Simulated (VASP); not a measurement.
These are PBE GGA, VASP's PBE PAW potentials (set 64) (plane waves; VASP 6.6.1) values and carry that method's errors.

The input files of a VASP run:

INCAR:
```
SYSTEM=Li
GGA=PE   # PBE
LREAL=F
LWAVE=F
LASPH=T   # aspherical one-centre terms
PREC=Accurate
NSW=1   # most ionic steps
ISIF=2   # forces and stress, cell fixed
LEPSILON=F
EDIFF=1E-8   # SCF stop (eV)
NELM=100   # most electronic steps
ISMEAR=0   # Gaussian
ENCUT=400   # plane-wave cut-off (eV)
IBRION=8   # DFPT with symmetry
LCHARG=F
ALGO=Normal
SIGMA=0.136   # width (eV)
```

### POSCAR
```
Li
1
   -1.6809630000     1.6809630000     1.6809630000
    1.6809630000    -1.6809630000     1.6809630000
    1.6809630000     1.6809630000    -1.6809630000
Li
1
Direct
  0.0000000000   0.0000000000   0.0000000000
```

### KPOINTS
```
Automatic
0
G
11 11 11
```

POTCAR, in this order: Li_sv (PBE.64 set). Program: vasp_std.

What VASP printed:

**OSZICAR**
```
       N       E                     dE             d eps       ncg     rms          rms(c)
DAV:   1    -0.402520758931E-02   -0.40252E-02   -0.59196E+02   585   0.347E+02
DAV:   2    -0.185311249521E+01   -0.18491E+01   -0.17802E+01   770   0.522E+01
DAV:   3    -0.191751360590E+01   -0.64401E-01   -0.64398E-01   705   0.660E+00
DAV:   4    -0.191845461657E+01   -0.94101E-03   -0.94101E-03   700   0.761E-01
DAV:   5    -0.191846321699E+01   -0.86004E-05   -0.86004E-05   715   0.708E-02    0.419E-01
DAV:   6    -0.191558825748E+01    0.28750E-02   -0.53602E-04   875   0.161E-01    0.231E-01
DAV:   7    -0.191493633804E+01    0.65192E-03   -0.13266E-03  1055   0.261E-01    0.302E-02
DAV:   8    -0.191492614903E+01    0.10189E-04   -0.36705E-05   580   0.702E-02    0.371E-03
DAV:   9    -0.191493083460E+01   -0.46856E-05   -0.15633E-06   720   0.170E-02    0.535E-04
DAV:  10    -0.191493141103E+01   -0.57644E-06   -0.10230E-07   815   0.327E-03    0.378E-04
DAV:  11    -0.191493123384E+01    0.17719E-06   -0.10675E-08   450   0.109E-03    0.805E-05
DAV:  12    -0.191493131174E+01   -0.77905E-07   -0.40039E-10   295   0.240E-04    0.273E-05
DAV:  13    -0.191493133839E+01   -0.26644E-07   -0.87224E-11   285   0.122E-04    0.229E-06
DAV:  14    -0.191493134020E+01   -0.18121E-08   -0.25091E-11   295   0.560E-05
   1 F= -.19149313E+01 E0= -.19127842E+01  d E =-.429432E-02
 Linear response reoptimize wavefunctions
DAV:   1    -0.191493133927E+01    0.92646E-09   -0.99925E-12   325   0.322E-05
DAV:   2    -0.191493133927E+01   -0.36948E-12   -0.41797E-12   300   0.175E-05
 Linear response DOF=           1
 Linear response progress:
  Degree of freedom:   1/  1
       N       E                     dE             d eps       ncg     rms          rms(c)
RMM:   1    -0.178953515858E+00   -0.17895E+00    0.20544E+00  1440   0.223E+01
RMM:   2    -0.184595688611E+00   -0.56422E-02   -0.18933E-02  2163   0.155E+00    0.440E-02
RMM:   3    -0.184656000470E+00   -0.60312E-04   -0.21823E-03  2609   0.517E-01    0.191E-02
RMM:   4    -0.184596709687E+00    0.59291E-04   -0.26275E-04  2584   0.216E-01    0.181E-03
RMM:   5    -0.184623483764E+00   -0.26774E-04   -0.72581E-05  2657   0.966E-02    0.102E-03
RMM:   6    -0.184663468669E+00   -0.39985E-04   -0.13614E-05  2477   0.479E-02    0.149E-03
RMM:   7    -0.184682607358E+00   -0.19139E-04   -0.37308E-07  2850   0.586E-03    0.168E-04
RMM:   8    -0.184684113567E+00   -0.15062E-05   -0.49979E-08  2987   0.162E-03    0.772E-05
RMM:   9    -0.184685728136E+00   -0.16146E-05   -0.11258E-07  2921   0.519E-04    0.119E-05
RMM:  10    -0.184685867127E+00   -0.13899E-06    0.19143E-07  3232   0.174E-04    0.381E-06
RMM:  11    -0.184685908954E+00   -0.41827E-07    0.45458E-08  3156   0.564E-05    0.800E-07
RMM:  12    -0.184685934696E+00   -0.25742E-07    0.15087E-08  3122   0.182E-05    0.409E-07
RMM:  13    -0.184685930286E+00    0.44097E-08    0.45729E-09  2974   0.667E-06    0.134E-07
 Linear response finished
```

**OUTCAR**
```
------------------------ aborting loop because EDIFF is reached ----------------------------------------

   1 f/i=    1.993108 THz    12.523065 2PiTHz   66.482917 cm-1     8.242827 meV
             X         Y         Z           dx          dy          dz
      0.000000  0.000000  0.000000     1.000000    0.000000    0.000000

   2 f/i=    1.993108 THz    12.523065 2PiTHz   66.482917 cm-1     8.242827 meV
             X         Y         Z           dx          dy          dz
      0.000000  0.000000  0.000000     0.000000    1.000000    0.000000

   3 f/i=    1.993108 THz    12.523065 2PiTHz   66.482917 cm-1     8.242827 meV
             X         Y         Z           dx          dy          dz
      0.000000  0.000000  0.000000     0.000000    0.000000    1.000000

 ELASTIC MODULI CONTR FROM IONIC RELAXATION (kBar)
 Direction    XX          YY          ZZ          XY          YZ          ZX
 --------------------------------------------------------------------------------
 XX           0.0000      0.0000      0.0000      0.0000      0.0000      0.0000
 YY           0.0000      0.0000      0.0000      0.0000      0.0000      0.0000
 ZZ           0.0000      0.0000      0.0000      0.0000      0.0000      0.0000
 XY           0.0000      0.0000      0.0000      0.0000      0.0000      0.0000
 YZ           0.0000      0.0000      0.0000      0.0000      0.0000      0.0000
 ZX           0.0000      0.0000      0.0000      0.0000      0.0000      0.0000
 --------------------------------------------------------------------------------
```
(Selected blocks of OUTCAR.)

With one atom in the cell, all three modes at Γ are acoustic and should have zero frequency. The imaginary 66 cm-1 (f/i) is a numerical error of this run that breaks the acoustic sum rule, not an instability of Li.

At this cut-off the stress carries a Pulay error, which pulls relaxed volumes low.

The structure is body-centred cubic and comes from a computed database's Li entry, with the cell scaled from its equilibrium size; how it stands against other phases isn't given here. The cell was not relaxed at this level. The run is one of a series of settings (EDIFF = 1E-8, IBRION = 8, LEPSILON = .FALSE., NSW = 1 against the base run), some of them coarse on purpose.
